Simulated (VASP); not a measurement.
# Au in VASP: single point with PBE

Aim: the single point of Au with PBE.

Program: VASP 6.6.1. These are calculated values, not measurements. Logs are shortened: lines on timing, memory, paths and dates and some standing lists are left out, and cuts for length are marked.

### Step 1. The cell of the first run

The cell holds a slab with vacuum, 7 atoms: a = 2.941 Å, b = 2.941 Å, c = 28.712 Å, α = 90.00°, β = 90.00°, γ = 60.00°.

### Step 2. Single point, PBE

Contents of INCAR:

```
SYSTEM = Au
PREC = Accurate
ENCUT = 520
EDIFF = 1E-6
ISMEAR = -1
SIGMA = 0.05
LREAL = .False.
LASPH = .True.
NELM = 100
ALGO = Normal
ISIF = 2
LWAVE = .False.
LCHARG = .False.
GGA = PE
NBANDS = 48
```

Contents of KPOINTS:

```
Automatic mesh
0
Gamma
  18 18 1
  0 0 0
```

Contents of POSCAR:

```
Au
1.0
    2.9407586670      0.0000000000      0.0000000000
    1.4703793335      2.5467717120      0.0000000000
    0.0000000000      0.0000000000     28.7123800346
Au
7
Direct
    0.0000000000      0.0000000000      0.7505798963
    0.6666666667      0.6666666667      0.6664881005
    0.3333333333      0.3333333333      0.5836266240
    0.0000000000      0.0000000000      0.5000000000
    0.6666666667      0.6666666667      0.4163733760
    0.3333333333      0.3333333333      0.3335118995
    0.0000000000      0.0000000000      0.2494201037
```

Potentials or basis: VASP PAW PBE potentials, release 64 (Au).

Started as:

```console
$ cat potpaw_PBE.64/Au/POTCAR > POTCAR
$ mpirun -np 1 vasp_std > vasp.out
```

OUTCAR:

```text
SYSTEM = Au
   PREC = Accurate
   ENCUT = 520
   EDIFF = 1E-6
   ISMEAR = -1
   LREAL = .False.
   LASPH = .True.
   NELM = 100
   ISIF = 2
   GGA = PE

 ion  position               nearest neighbor table
   1  0.000  0.000  0.751-   2 2.95   2 2.95   2 2.95
   2  0.667  0.667  0.666-   3 2.92   3 2.92   3 2.92   1 2.95   1 2.95   1 2.95
   3  0.333  0.333  0.584-   2 2.92   2 2.92   2 2.92   4 2.94   4 2.94   4 2.94
   4  0.000  0.000  0.500-   3 2.94   5 2.94   5 2.94   3 2.94   5 2.94   3 2.94
   5  0.667  0.667  0.416-   6 2.92   6 2.92   6 2.92   4 2.94   4 2.94   4 2.94
   6  0.333  0.333  0.334-   5 2.92   5 2.92   5 2.92   7 2.95   7 2.95   7 2.95
   7  0.000  0.000  0.249-   6 2.95   6 2.95   6 2.95

  LATTYP: Found a hexagonal cell.
 ALAT       =     2.9407586670
 C/A-ratio  =     9.7635961621

  Lattice vectors:

 A1 = (  -1.4703793335,  -2.5467717120,   0.0000000000)
 A2 = (   2.9407586670,   0.0000000000,   0.0000000000)
 A3 = (   0.0000000000,   0.0000000000,  28.7123800346)

Analysis of symmetry for initial positions (statically):
=====================================================================
 Subroutine PRICEL returns:
 Original cell was already a primitive cell.

 Routine SETGRP: Setting up the symmetry group for a
 hexagonal supercell.

 Subroutine GETGRP returns: Found 12 space group operations
 (whereof 12 operations were pure point group operations)
 out of a pool of 24 trial point group operations.

The static configuration has the point symmetry D_3d.

Analysis of symmetry for dynamics (positions and initial velocities):
=====================================================================
 Subroutine PRICEL returns:
 Original cell was already a primitive cell.

 Routine SETGRP: Setting up the symmetry group for a
 hexagonal supercell.

 Subroutine GETGRP returns: Found 12 space group operations
 (whereof 12 operations were pure point group operations)
 out of a pool of 24 trial point group operations.

The dynamic configuration has the point symmetry D_3d.

 Subroutine INISYM returns: Found 12 space group operations
 (whereof 12 operations are pure point group operations),
 and found     1 'primitive' translations

----------------------------------------------------------------------------------------

                                     Primitive cell

  volume of cell :     215.0397

  direct lattice vectors                    reciprocal lattice vectors
     2.940758667  0.000000000  0.000000000     0.340048305 -0.196326980  0.000000000
     1.470379333  2.546771712  0.000000000     0.000000000  0.392653961  0.000000000
     0.000000000  0.000000000 28.712380035     0.000000000  0.000000000  0.034828182

  length of vectors
     2.940758667  2.940758667 28.712380035     0.392653961  0.392653961  0.034828182

  position of ions in fractional coordinates (direct lattice)
     0.000000000  0.000000000  0.750579896
     0.666666667  0.666666667  0.666488100
     0.333333333  0.333333333  0.583626624
     0.000000000  0.000000000  0.500000000
     0.666666667  0.666666667  0.416373376
     0.333333333  0.333333333  0.333511900
     0.000000000  0.000000000  0.249420104

  ion indices of the primitive-cell ions
   primitive index   ion index
                 1           1
                 2           2
                 3           3
                 4           4
                 5           5
                 6           6
                 7           7

----------------------------------------------------------------------------------------

 KPOINTS: Automatic mesh

Automatic generation of k-mesh.
 Grid dimensions read from file:
 generate k-points for:   18   18    1

 Generating k-lattice:

  Cartesian coordinates                     Fractional coordinates (reciprocal lattice)
     0.018891572 -0.010907054  0.000000000     0.055555556 -0.000000000  0.000000000
     0.000000000  0.021814109  0.000000000     0.000000000  0.055555556  0.000000000
     0.000000000  0.000000000  0.034828182     0.000000000  0.000000000  1.000000000

  Length of vectors
     0.021814109  0.021814109  0.034828182

  Shift w.r.t. Gamma in fractional coordinates (k-lattice)
     0.000000000  0.000000000  0.000000000

 Subroutine IBZKPT returns following result:
 ===========================================

 Found     37 irreducible k-points:

 Following reciprocal coordinates:
            Coordinates               Weight
  0.000000  0.000000  0.000000      1.000000
  0.055556 -0.000000  0.000000      6.000000
  0.111111 -0.000000  0.000000      6.000000
  0.166667  0.000000  0.000000      6.000000
  0.222222 -0.000000  0.000000      6.000000
  0.277778 -0.000000  0.000000      6.000000
[... 16 lines left out ...]
  0.444444  0.111111  0.000000     12.000000
  0.500000  0.111111  0.000000     12.000000
 [... further k-points ...]
   k-points           NKPTS =     37   k-points in BZ     NKDIM =     37   number of bands    NBANDS=     48
   number of dos      NEDOS =    301   number of ions     NIONS =      7
   total plane-waves  NPLWV = 124416
   dimension x,y,z NGX =    24 NGY =   24 NGZ =  216
   dimension x,y,z NGXF=    48 NGYF=   48 NGZF=  432
   ions per type =               7
   NGX,Y,Z   is equivalent  to a cutoff of  13.57, 13.57, 12.51 a.u.
   NGXF,Y,Z  is equivalent  to a cutoff of  27.14, 27.14, 25.01 a.u.
 SYSTEM =  Au
   PREC   = accura    normal or accurate (medium, high low for compatibility)
   ISTART =      0    job   : 0-new  1-cont  2-samecut
   ICHARG =      2    charge: 1-file 2-atom 10-const
   ISPIN  =      1    spin polarized calculation?
   LNONCOLLINEAR =      F non collinear calculations
   LSORBIT =      F    spin-orbit coupling
   LASPH  =      T    aspherical Exc in radial PAW
   ENCUT  =  520.0 eV  38.22 Ry    6.18 a.u.   5.47  5.47 53.39*2*pi/ulx,y,z
   NELM   =    100;   NELMIN=  2; NELMDL= -5     # of ELM steps
   EDIFF  = 0.1E-05   stopping-criterion for ELM
   LREAL  =      F    real-space projection
   EDIFFG = 0.1E-04   stopping-criterion for IOM
   NSW    =      0    number of steps for IOM
   IBRION =     -1    ionic relax: 0-MD 1-quasi-New 2-CG
   NFREE  =      0    steps in history (QN), initial steepest desc. (CG)
   ISIF   =      2    stress and relaxation
   ISYM   =      2    0-nonsym 1-usesym 2-fastsym
   POTIM  = 0.5000    time-step for ionic-motion
   TEBEG  =    0.0;   TEEND  =   0.0 temperature during run
   PSTRESS=    0.0 pullay stress
   NELECT =      77.0000    total number of electrons
   NUPDOWN=      -1.0000    fix difference up-down
   EMIN   =  10.00;   EMAX   =-10.00  energy-range for DOS
   EFERMI =   0.00;   METHOD = LEGACY
   ISMEAR =    -1;   SIGMA  =   0.05  broadening in eV -4-tet -1-fermi 0-gaus
   EFERMI_NEDOS =   21; number of points for ismear=-14 and -15
   IALGO  =     38    algorithm
   IMIX   =      4    mixing-type and parameters
     AMIX     =   0.40;   BMIX     =  1.00
     AMIX_MAG =   1.60;   BMIX_MAG =  1.00
  volume/ion in A,a.u.               =      30.72       207.31
  Fermi-wavevector in a.u.,A,eV,Ry     =   1.162516  2.196836 18.387499  1.351443
  Thomas-Fermi vector in A             =   2.299076
   LORBIT       =      0    0 simple, 1 ext, 2 COOP (PROOUT), +10 PAW based schemes
   GGA     = PE    functional components
   LHFCALC =     F    Hartree Fock is set to
   AEXX    =    0.0000 exact exchange contribution
   IVDW    =     0    specifies the selected vdW correction
   LEPSILON=     F    determine dielectric tensor
   LRPA    =     F    only Hartree local field effects (RPA)
 non-spin polarized calculation
  energy-cutoff  :      520.00
  volume of cell :      215.04
 maximum number of plane-waves:      5903
 NGX is ok and might be reduce to    24
   NGX = 11   NGY = 11   NGZ =107

 number of electron      77.0000001 magnetization

 Free energy of the ion-electron system (eV)
  ---------------------------------------------------
  ext. energy  EPLUGINS =         0.00000000
  ---------------------------------------------------
  free energy    TOTEN  =       -21.87747545 eV

  energy without entropy =      -21.85451938  energy(sigma->0) =      -21.86599741

 E-fermi :   2.8727     XC(G=0):  -7.7882

 val. band max:        2.8471463932   @ k =   0.4444   0.2222   0.0000
 cond. band min:       2.8776058513   @ k =   0.5000   0.1111   0.0000
 fundamental gap:      0.0304594581
 Fermi energy:         2.8726969099

 k-point     1 :       0.0000    0.0000    0.0000
  band No.  band energies     occupation
      1      -6.2720      2.00000
      2      -5.8102      2.00000
      3      -5.1193      2.00000
      4      -4.4296      2.00000
      5      -4.0288      2.00000
      6      -3.8139      2.00000
[... 40 lines left out ...]
     47       9.3905      0.00000
     48       9.4765      0.00000

 k-point     2 :       0.0556   -0.0000    0.0000
  band No.  band energies     occupation
      1      -6.1812      2.00000
      2      -5.7212      2.00000
      3      -5.0317      2.00000
      4      -4.3420      2.00000
      5      -3.9474      2.00000
      6      -3.7325      2.00000
[... 40 lines left out ...]
     47       9.4593      0.00000
     48       9.5321      0.00000

 k-point     3 :       0.1111   -0.0000    0.0000
  band No.  band energies     occupation
      1      -5.9148      2.00000
      2      -5.4617      2.00000
      3      -4.7789      2.00000
      4      -4.0919      2.00000
      5      -3.7177      2.00000
      6      -3.4999      2.00000
[... 1060 lines left out ...]
     47       9.4410      0.00000
     48       9.8392      0.00000

 k-point    24 :       0.5000    0.1111    0.0000
  band No.  band energies     occupation
      1      -3.6303      2.00000
      2      -3.4179      2.00000
      3      -3.3056      2.00000
      4      -3.1766      2.00000
      5      -3.1363      2.00000
      6      -2.9621      2.00000
[... 40 lines left out ...]
     47       8.3435      0.00000
     48       9.2033      0.00000

 [... further k-points ...]

------------------------ aborting loop because EDIFF is reached ----------------------------------------

  FORCE on cell =-STRESS in cart. coord.  units (eV):
  Direction    XX          YY          ZZ          XY          YZ          ZX
  --------------------------------------------------------------------------------------
  -------------------------------------------------------------------------------------
  Total       -2.2694632     -2.2694632     -0.4098767     -0.0000000     -0.0000000      0.0000000
  in kB      -16.9088915    -16.9088915     -3.0538326     -0.0000000     -0.0000000      0.0000000
  external PRESSURE =     -12.2905385 kB  Pullay stress =       0.0000000 kB

 VOLUME and BASIS-vectors are now :
 -----------------------------------------------------------------------------
  energy-cutoff  :      520.00
  volume of cell :      215.04
      direct lattice vectors                 reciprocal lattice vectors
     2.940758667  0.000000000  0.000000000     0.340048305 -0.196326980  0.000000000
     1.470379333  2.546771712  0.000000000     0.000000000  0.392653961  0.000000000
     0.000000000  0.000000000 28.712380035     0.000000000  0.000000000  0.034828182

 POSITION                                       TOTAL-FORCE (eV/Angst)
 -----------------------------------------------------------------------------------
      0.00000      0.00000     21.55094        -0.000000      0.000000     -0.005306
      2.94076      1.69785     19.13646        -0.000000     -0.000000     -0.000099
      1.47038      0.84892     16.75731        -0.000000     -0.000000     -0.056624
      0.00000      0.00000     14.35619         0.000000      0.000000      0.000000
      2.94076      1.69785     11.95507         0.000000      0.000000      0.056624
      1.47038      0.84892      9.57592         0.000000      0.000000      0.000099
      0.00000      0.00000      7.16144        -0.000000      0.000000      0.005306
 -----------------------------------------------------------------------------------
    total drift:                                0.000000      0.000000      0.000000

  FREE ENERGIE OF THE ION-ELECTRON SYSTEM (eV)
  ---------------------------------------------------
  free  energy   TOTEN  =       -21.8774754514 eV

  energy  without entropy=      -21.8545193752  energy(sigma->0) =      -21.86599741
```

It took 11 min on 1 thread of Intel Xeon Platinum 8375C at 2.90GHz (Ice Lake), shared host; peak memory 0.48 GiB.

Results:

```yaml
Free_energy: -21.8775 eV
Largest_force: 0.057 eV/Å
Band_gap_on_the_k_mesh: zero (an odd number of electrons rules out a gap without spin polarisation)
```

Forces on the atoms (eV/Å):
```
Au   0.000  0.000 -0.005
Au   0.000  0.000  0.000
Au   0.000  0.000 -0.057
Au   0.000  0.000  0.000
Au   0.000  0.000  0.057
Au   0.000  0.000  0.000
Au   0.000  0.000  0.005
```

Levels at points of the mesh, in eV from the Fermi level:
| k point | band 37 | band 38 | band 39 | band 40 | band 41 | band 42 |
| --- | --- | --- | --- | --- | --- | --- |
| (0.00, 0.00, 0.00) | -2.30 | -2.05 | -2.05 | -1.93 | -1.93 | -0.51 |
| (0.50, 0.00, 0.00) | 0.37 | 0.83 | 1.05 | 1.15 | 1.39 | 1.40 |

Caveat: there is no dipole correction, which matters where the two faces differ; spin-orbit coupling is left out, which moves the levels of the heavy elements.

The gap in the log of VASP goes by the Fermi energy; the results here count the filled bands.